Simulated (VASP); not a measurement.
VASP runs on GaAs share one base input (LDA (Ceperley-Alder, Perdew-Zunger), plane waves, VASP's LDA PAW potentials (set 64)) and change the settings named in each case.

### KPOINTS
```
Automatic mesh
0
gamma
4 3 1
0 0 0
```

POSCAR:
```
GaAs
1
    5.6639270000     0.0000000000     0.0000000000
    0.0000000000     8.0100030000     0.0000000000
    0.0000000000     0.0000000000    16.0990000000
Ga As
8 8
Direct
  0.0000000000   0.6250000000   0.4368590000
  0.5000000000   0.3750000000   0.3105780000
  0.5000000000   0.8750000000   0.3105780000
  0.0000000000   0.1250000000   0.4368590000
  0.0000000000   0.1250000000   0.6894220000
  0.5000000000   0.8750000000   0.5631410000
  0.5000000000   0.3750000000   0.5631410000
  0.0000000000   0.6250000000   0.6894220000
  0.2500000000   0.6250000000   0.3105780000
  0.7500000000   0.8750000000   0.4368590000
  0.7500000000   0.3750000000   0.4368590000
  0.2500000000   0.1250000000   0.3105780000
  0.2500000000   0.1250000000   0.5631410000
  0.7500000000   0.3750000000   0.6894220000
  0.7500000000   0.8750000000   0.6894220000
  0.2500000000   0.6250000000   0.5631410000
```

INCAR:
```
EDIFF = 1E-6   ! SCF stop (eV)
NELM = 100
LWAVE = .False.
LREAL = Auto
SYSTEM = GaAs
ISMEAR = -1   ! Fermi-Dirac
ENCUT = 300
PREC = Accurate
SIGMA = 0.05   ! width (eV)
ALGO = Normal   ! blocked Davidson
ISIF = 2
LASPH = .True.   ! aspherical one-centre terms
LCHARG = .False.
LMAXMIX = 4   ! l cut-off of mixed one-centre charges
```

POTCAR, in this order: Ga_d As (LDA.64 set). Program: vasp_std.

| change | E(σ→0) (eV/atom) | gap on the mesh (eV) | −TS (eV) |
|---|---|---|---|
| base run | -4.3764 | 0.50 | -0.0020 |
| KPOINTS 7×5×1 Γ-centred mesh | -4.3781 | 0.48 | -0.0016 |
| ENCUT = 450 | -4.3757 | 0.50 | -0.0020 |
| NBANDS = 76 | -4.3764 | 0.50 | -0.0020 |
| EDIFF = 1E-05 | -4.3764 | 0.50 | -0.0020 |
 Energies of different potentials or functionals have different zeros.  The cell holds a wide vacuum, so values per volume refer to the whole cell.

The cell is a thin slab of zincblende GaAs, cut along its nonpolar cleavage face, with vacuum. It is slightly strained: its layers lie a little further apart than in a cubic crystal with the same in-plane lattice constant. Its atoms were not relaxed, so the gap is that of the strained, unrelaxed slab, not of bulk GaAs or a relaxed surface.
